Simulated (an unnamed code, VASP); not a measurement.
## PrBi3H: VASP beside the unnamed code

Contents of INCAR:

```
PREC = Accurate
ENCUT = 520
EDIFF = 1E-6
ISMEAR = 0
SIGMA = 0.1
LREAL = False
LASPH = True
NELM = 100
ALGO = Normal
ISIF = 2
LWAVE = False
LCHARG = False
GGA = PE
NBANDS = 38
```

Contents of KPOINTS:

```
regular mesh
0
Gamma
  4 4 4
```

File POSCAR:

```
PrBi3H
1.0
    5.1751031700      0.0000000000      0.0000000000
    0.0000000000      5.1751031700      0.0000000000
    0.0000000000      0.0000000000      5.1751031700
Pr Bi H
1 3 1
Direct
    0.5000000000      0.5000000000      0.5000000000
    0.0000000000      0.5000000000      0.5000000000
    0.5000000000      0.0000000000      0.5000000000
    0.5000000000      0.5000000000      0.0000000000
    0.0000000000      0.0000000000      0.0000000000
```

Input for the unnamed code:

```yaml
crystal:
  lattice:
    - [5.17510317, 0.0, 0.0]
    - [0.0, 5.17510317, 0.0]
    - [0.0, 0.0, 5.17510317]
  atoms:
    - { symbol: Pr, position: [0.5, 0.5, 0.5] }
    - { symbol: Bi, position: [0.0, 0.5, 0.5] }
    - { symbol: Bi, position: [0.5, 0.0, 0.5] }
    - { symbol: Bi, position: [0.5, 0.5, 0.0] }
    - { symbol: H, position: [0.0, 0.0, 0.0] }
basis:
  ecutwfc: 660
kpoints:
  mp_grid: { grid: [4, 4, 4] }
hamiltonian:
  xc: pbe
  pseudopotentials:
    kind: paw
    paw: { Pr: "pseudopotentials/pbe/nc/lanthanide_3plus/Pr.nc.paw" }
scf:
  occupations: { method: gaussian, width: 0.1 }
  lower_state_search: "off"
output:
  forces: true
  stress: true
  eigenvalues: true
```

Alike in both runs: task single point; functional PBE; k mesh 4 × 4 × 4; occupations gaussian, width 0.1 eV; no spin polarisation.

```csv
,VASP,unnamed code
version,VASP 6.6.1,unnamed code
potentials or method,"VASP PAW PBE potentials, release 64 (Pr, Bi_d, H)","scalar-relativistic, plane waves, PAW"
plane-wave cutoff (eV),520,660
valence electrons in the cell,59,57
```

|  | VASP | unnamed code | unnamed code less VASP |
| --- | --- | --- | --- |
| gap on the k mesh at the Fermi level (eV) | none | none | - |
| pressure (GPa) | 26.7 | 32.0 | +5.32 |

A gap of «none» marks a metal or a gap that the smearing closes. The two sets of potentials don't hold the same shells in valence.

Caveats: so large a pressure means that the cell lies far from this level's equilibrium, or that cutoff or potentials fall short (VASP); spin-orbit coupling is left out, which moves the levels of the heavy elements; without U or exact exchange the f levels are misplaced, which can close gaps and shift moments and volumes. Spin polarisation is off, so any magnetic state and its effect on volume and gap are missing.

How long it took:

- unnamed code: 5.7 s of wall time on 1 thread of an Arm Neoverse V2, started by `dft run input.yaml --threads 1 --pin off --max-ram 2560MiB --backend cpu --events-out ev --progress --plain --runs-dir out`.

Each run was timed once on a shared host, so it is rough. A time includes anything else that the run computed. The unnamed code was a development build. These times show the scale of the cost.
